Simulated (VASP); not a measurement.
Ga2SbAs:

```
As Sb Ga
1.0
     2.02699    1.17029    6.62013
    -2.02699    1.17029    6.62013
     0.00000   -2.34057    6.62013
As Sb Ga
1 1 2
Direct
  0.00000 0.00000 0.00000
  0.50000 0.50000 0.50000
  0.62500 0.62500 0.62500
  0.12500 0.12500 0.12500
```

The cell was built by a generator and needn't be a form met in nature.

| Property | Result |
| --- | --- |
| Program | VASP 6.6.1 |
| Task | relaxation of cell and atoms |
| Functional | PBE |
| Potentials or basis | VASP PAW PBE potentials, release 64 (As, Sb, Ga_d) |
| Cutoff | 600 eV |
| k mesh | 6 × 6 × 6 |
| Occupations | fermi-dirac, width 0.02 eV |
| Spin | no spin polarisation |

At the start: pressure 9.9 GPa; volume 23.56 Å³/atom.

**Question.** Where does the relaxation end?

**Answer.** Over 17 steps the energy falls by 120.9 meV/atom and the volume is 26.93 Å³/atom (+14.3 %); space group R3m (No. 160, to 0.05 Å).

The path:
```
step  energy change (eV)  largest force (eV/Å)  pressure (GPa)  volume (Å³)
   1              0.0000                1.3674            9.86        94.22
   2             -0.3996                0.2832           -2.94       115.41
   3             -0.4574                0.5078           -0.47       108.95
   4             -0.4572                0.5226           -0.27       108.64
   5             -0.4751                0.2804           -0.04       107.96
   6             -0.4817                0.1114            0.25       107.27
   7             -0.4817                0.1192            0.30       107.23
   8             -0.4834                0.0590           -0.09       107.98
   9             -0.4835                0.0543           -0.04       107.87
  10             -0.4835                0.0546           -0.06       107.88
  11             -0.4837                0.0259            0.01       107.79
  12             -0.4837                0.0159            0.01       107.76
  13             -0.4837                0.0093            0.03       107.70
  14             -0.4837                0.0058           -0.03       107.73
  15             -0.4837                0.0060            0.03       107.72
  16             -0.4837                0.0065            0.00       107.73
  17             -0.4837                0.0039            0.00       107.72
```

Final structure:
```
As Sb Ga
1.0
     2.12089    1.22450    6.91329
    -2.12089    1.22450    6.91329
     0.00000   -2.44900    6.91329
As Sb Ga
1 1 2
Direct
  0.00007 0.00007 0.00007
  0.50008 0.50008 0.50008
  0.62984 0.62984 0.62984
  0.12001 0.12001 0.12001
```

Run time: the PBE cell relaxation behind this (4 atoms in its input) took 12 min of wall time on one MPI rank of Intel Xeon 6975P-C (Granite Rapids). The command was `mpirun -np 1 vasp_std > vasp.out`. The host was shared with other jobs, which can slow a run.
